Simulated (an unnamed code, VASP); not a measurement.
Cu2W in VASP and in the unnamed code

The input INCAR:

```
SYSTEM = Cu2W
PREC = Accurate ; ENCUT = 600
EDIFF = 1E-6 ; ISMEAR = 0
SIGMA = 0.1 ; LREAL = .FALSE.
LASPH = .TRUE. ; NELM = 100
ALGO = Normal ; ISIF = 3
LWAVE = .FALSE. ; LCHARG = .FALSE.
GGA = PE ; IBRION = 2
NSW = 90 ; EDIFFG = -0.04
```

Contents of KPOINTS:

```
Automatic mesh
0
G
  6 6 6
  0 0 0
```

Contents of POSCAR:

```
Cu2W
1.0
    0.0000000000      2.5964167200      2.5964167200
    2.5964167200      0.0000000000      2.5964167200
    2.5964167200      2.5964167200      0.0000000000
Cu W
2 1
Direct
    0.2500000000      0.2500000000      0.2500000000
    0.7500000000      0.7500000000      0.7500000000
    0.0000000000      0.0000000000      0.0000000000
```

Input for the unnamed code:

```yaml
crystal:
  lattice:
    - [0.0, 2.59641672, 2.59641672]
    - [2.59641672, 0.0, 2.59641672]
    - [2.59641672, 2.59641672, 0.0]
  atoms:
    - { symbol: Cu, position: [0.25, 0.25, 0.25] }
    - { symbol: Cu, position: [0.75, 0.75, 0.75] }
    - { symbol: W, position: [0.0, 0.0, 0.0] }
basis:
  ecutwfc: 420
kpoints:
  mp_grid: { grid: [6, 6, 6] }
hamiltonian:
  xc: pbe
scf:
  occupations: { method: gaussian, width: 0.1 }
  lower_state_search: "off"
output:
  forces: true
  stress: true
  eigenvalues: true
relax:
  adjacent_minimum: "off"
  f_tol: 0.04
  max_steps: 70
  cell: { stress_tol: 0.4 }
```

Change from the starting cell: species swapped into the LuH2 type (Fm-3m, No. 225).

Alike in both runs: task relaxation of cell and atoms; functional PBE; k mesh 6 × 6 × 6; occupations gaussian, width 0.1 eV; no spin polarisation.

|  | VASP | unnamed code |
| --- | --- | --- |
| version | VASP 6.6.1 | unnamed code |
| potentials or method | VASP PAW PBE potentials, release 64 (Cu, W_sv) | scalar-relativistic, plane waves, PAW |
| plane-wave cutoff (eV) | 600 | 420 |
| valence electrons in the cell | 36 | 52 |

|  | VASP | unnamed code | unnamed code less VASP |
| --- | --- | --- | --- |
| gap on the k mesh at the Fermi level, each at its own relaxed structure (eV) | none | none | - |
| relaxed volume (Å³/atom) | 16.18 | 16.18 | -0.002 |
| relaxed cell length with the largest relative difference (Å) | 4.095 | 4.095 | -0.0001 |
| energy change over the relaxation (meV/atom) | -1073 | -1054 | +19.3 |

A gap of «none» marks a metal or a gap that the smearing closes. The two sets of potentials don't hold the same shells in valence.

Caveats: the volume moved by over 15 % (VASP). The runs have no spin-orbit coupling, so splittings on W are missing.

How long it took:

- unnamed code: 26 s of wall time on 1 thread of an Arm Neoverse N1, started by `dft run input.yaml --threads 1 --pin off --max-ram 2560MiB --backend cpu --events-out ev --progress --plain --runs-dir out`.

Each time is that of a single run on a host shared with other jobs, which can slow it. The unnamed code's time covers its whole relaxation, of 9 steps. The unnamed code was a development build. These times show the scale of the cost.
